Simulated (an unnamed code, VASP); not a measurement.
# Hg2SeO in VASP and in the unnamed code

File POSCAR:

```
Hg2SeO
1.0
    1.9027849804      1.0985734206      6.4605908033
   -1.9027849804      1.0985734206      6.4605908033
    0.0000000000     -2.1971468413      6.4605908033
O Se Hg
1 1 2
Direct
   -0.0037477411     -0.0037477411     -0.0037477411
    0.5074511314      0.5074511314      0.5074511314
    0.6388985105      0.6388985105      0.6388985105
    0.1073980990      0.1073980990      0.1073980990
```

File INCAR.step1:

```
SYSTEM = Hg2SeO
  ALGO = Normal
  EDIFF = 1E-4
  ENCUT = 520
  GGA = PE
  ISMEAR = -1
  LASPH = .TRUE.
  LCHARG = .FALSE.
  LREAL = .FALSE.
  LWAVE = .TRUE.
  NBANDS = 26
  NELM = 100
  PREC = Accurate
  SIGMA = 0.02
```

INCAR.step2

```
SYSTEM = Hg2SeO
  ALGO = Normal
  EDIFF = 1E-6
  ENCUT = 520
  ISIF = 2
  ISMEAR = -1
  ISTART = 1
  LASPH = .TRUE.
  LCHARG = .TRUE.
  LELF = .TRUE.
  LMIXTAU = .TRUE.
  LREAL = .FALSE.
  LVHAR = .TRUE.
  LWAVE = .FALSE.
  METAGGA = R2SCAN
  NBANDS = 26
  NELM = 100
  PREC = Accurate
  SIGMA = 0.02
```

KPOINTS

```
k-points
0
G
  8 8 8
  0 0 0
```

Input for the unnamed code:

```yaml
crystal:
  lattice:
    - [1.9027849804, 1.0985734206, 6.4605908033]
    - [-1.9027849804, 1.0985734206, 6.4605908033]
    - [0.0, -2.1971468413, 6.4605908033]
  atoms:
    - { symbol: O, position: [-0.0037477411, -0.0037477411, -0.0037477411] }
    - { symbol: Se, position: [0.5074511314, 0.5074511314, 0.5074511314] }
    - { symbol: Hg, position: [0.6388985105, 0.6388985105, 0.6388985105] }
    - { symbol: Hg, position: [0.107398099, 0.107398099, 0.107398099] }
kpoints:
  mp_grid: { grid: [8, 8, 8] }
  band_path:
    path:
      - [0.0, 0.0, 0.0]
      - [-0.5, -0.5, -0.5]
      - [-0.5, -0.185942912, -0.814057088]
      - [-0.185942912, 0.185942912, -0.5]
      - [0.0, 0.0, -0.5]
      - [0.0, 0.342971456, -0.342971456]
      - [-0.342971456, 0.0, -0.657028544]
      - [-0.5, 0.0, -0.5]
      - [0.0, 0.0, -0.15]
    npoints: 1
hamiltonian:
  xc: r2scan
scf:
  occupations: { method: fermi_dirac, width: 0.02 }
  n_extra_bands: 5
output:
  forces: true
  stress: true
  eigenvalues: true
```

Change from the starting cell: hydrostatic strain -4.2%.

Alike in both runs: task single point; functional r2SCAN; k mesh 8 × 8 × 8; occupations fermi-dirac, width 0.02 eV; no spin polarisation.

|  | VASP | unnamed code |
| --- | --- | --- |
| version | VASP 6.6.1 | unnamed code |
| potentials or method | VASP PAW PBE potentials, release 64 (O, Se, Hg) | plane waves, PAW |
| plane-wave cutoff (eV) | 520 | 500 |
| valence electrons in the cell | 36 | 62 |

VASP gave:

```
pressure (GPa)                                  : 12.0
largest component of the traceless stress (GPa) : 0.73
rms of the force components (eV/Å)              : 0.037
```

Question: Estimate the unnamed code's values.

Answer: Pressure (GPa): 11.0; largest component of the traceless stress (GPa): 0.58; rms of the force components (eV/Å): 0.001.

Atom by atom the forces differ by 0.037 eV/Å (rms over components). With one functional, cell and mesh, what is left measures potentials, basis and numerics. The two sets of potentials don't hold the same shells in valence.

Caveats: the PAW data sets were made with another functional, which shifts forces and pressure a little (VASP). The runs have no spin-orbit coupling, so splittings on Hg are missing.
